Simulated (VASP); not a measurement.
Method: PBE GGA with spin-orbit coupling, VASP's PBE PAW potentials (set 64) (plane waves; VASP).

Input for VASP

File KPOINTS:
```
kpoints
0
G
  14 14 12
0 0 0
```

INCAR:
```
# general
SYSTEM      =  MnPt
PREC        =  Accurate
ENCUT       =  400
LREAL       =  .FALSE.
LASPH       =  .TRUE.
ISYM        =  2
NBANDS      =  34
ICHARG      =  11

# electronic loop
EDIFF       =  1E-7
NELM        =  100
ALGO        =  Normal
LMAXMIX     =  6

# smearing
ISMEAR      =  -5

# functional
GGA         =  PE
GGA_COMPAT  =  .FALSE.

# spin
LSORBIT     =  .TRUE.
SAXIS       =  1 0 0

# output
LWAVE       =  .FALSE.
LCHARG      =  .FALSE.
LORBIT      =  11

# other
LORBMOM     =  .TRUE.
```

POSCAR:
```
MnPt
1
    2.9451988517     0.0000000000    -0.0000000000
    0.0000000000     2.9451988517    -0.0000000000
   -0.0000000000    -0.0000000000     3.4764786901
Mn Pt
1 1
Direct
  0.0000000000   0.0000000000   0.0000000000
  0.5000000000   0.5000000000   0.5000000000
```

POTCAR, in this order: Mn_pv Pt (PBE.64 set). Program: vasp_ncl. Read from the step before: CHGCAR. The INCAR's line for the spin-polarised start is left out here.

What VASP printed:

File OUTCAR:
```
 ion  position               nearest neighbor table
   1  0.000  0.000  0.000-   2 2.71   2 2.71   2 2.71   2 2.71   2 2.71   2 2.71   2 2.71   2 2.71
  LATTYP: Found a simple tetragonal cell.
 ALAT       =     2.9451988517
 C/A-ratio  =     1.1803884441
 Subroutine PRICEL returns:
 Original cell was already a primitive cell.
 Subroutine GETGRP returns: Found 16 space group operations
The static configuration has the point symmetry D_4h.
The dynamic configuration has the point symmetry D_4h.
 Subroutine GETGRP returns: Found  4 space group operations
The overall configuration has the point symmetry C_2h.
 Subroutine INISYM returns: Found  4 space group operations
 Subroutine IBZKPT returns following result:
 Found    688 irreducible k-points:

 Following reciprocal coordinates:
            Coordinates               Weight
  0.000000  0.000000  0.000000      1.000000
  0.071429  0.000000  0.000000      2.000000
  0.000000  0.071429  0.000000      2.000000
  0.142857  0.000000  0.000000      2.000000
  0.000000  0.142857  0.000000      2.000000
  0.214286  0.000000  0.000000      2.000000
  0.000000  0.214286  0.000000      2.000000
...
```

OSZICAR:
```
       N       E                     dE             d eps       ncg     rms          rms(c)
DAV:   1     0.201179641650E+03    0.20118E+03   -0.10900E+04 50450   0.133E+03
DAV:   2    -0.587633492261E+01   -0.20706E+03   -0.19290E+03 48822   0.385E+02
DAV:   3    -0.159750169232E+02   -0.10099E+02   -0.97306E+01 51784   0.964E+01
DAV:   4    -0.161233806313E+02   -0.14836E+00   -0.14811E+00 50582   0.115E+01
DAV:   5    -0.161264414922E+02   -0.30609E-02   -0.30609E-02 50576   0.171E+00
DAV:   6    -0.161265504104E+02   -0.10892E-03   -0.10892E-03 50862   0.311E-01
DAV:   7    -0.161265552369E+02   -0.48265E-05   -0.48259E-05 50892   0.629E-02
DAV:   8    -0.161265554827E+02   -0.24581E-06   -0.24596E-06 50868   0.132E-02
DAV:   9    -0.161265554972E+02   -0.14444E-07   -0.13614E-07 37314   0.297E-03
   1 F= -.16126555E+02 E0= -.16126555E+02  d E =0.000000E+00  mag=     0.0000     0.0000     4.3917
```

OUTCAR:
```



 magnetization (x)

# of ion       s       p       d       tot
------------------------------------------
    1        0.000   0.000   0.000   0.000
    2       -0.000  -0.000   0.000   0.000
--------------------------------------------------
tot         -0.000  -0.000   0.000   0.000

 magnetization (y)

# of ion       s       p       d       tot
------------------------------------------
    1        0.000   0.000   0.000   0.000
    2        0.000   0.000   0.000   0.000
--------------------------------------------------
tot          0.000   0.000   0.000   0.000

 magnetization (z)

# of ion       s       p       d       tot
------------------------------------------
    1        0.024   0.022   3.798   3.843
    2       -0.038  -0.026   0.441   0.377
--------------------------------------------------
tot         -0.014  -0.004   4.239   4.221

 orbital moment (x)

 # of ion     p       d       tot
 ----------------------------------------
  1        -0.001   0.017   0.016
  2         0.006   0.055   0.061

 orbital moment (y)

 # of ion     p       d       tot
 ----------------------------------------
  1         0.000   0.000   0.000
  2         0.000   0.000   0.000

 orbital moment (z)

 # of ion     p       d       tot
 ----------------------------------------
  1         0.000   0.000   0.000
  2        -0.000   0.000  -0.000

 Ion:    1  E_soc:     -0.0261215

 Ion:    2  E_soc:     -0.6978952
```
(Selected blocks of OUTCAR.)

The density is held fixed in this step, so its total energy means something only as a difference between spin axes at the same density, and its stress has no physical meaning. Spin moments are given in the frame of SAXIS, so their z is the crystal's x here; orbital moments are given in the crystal's Cartesian axes, and so stand under x. The run has a spin-polarised start. With one Mn in the cell, the order is ferromagnetic; real MnPt is an antiferromagnet, which this cell can't hold, so the moments are those of the ferromagnetic state and not of the ground state.

The structure comes from a computed database's MnPt entry (P4/mmm); how it stands against other phases isn't given here. It was relaxed first.
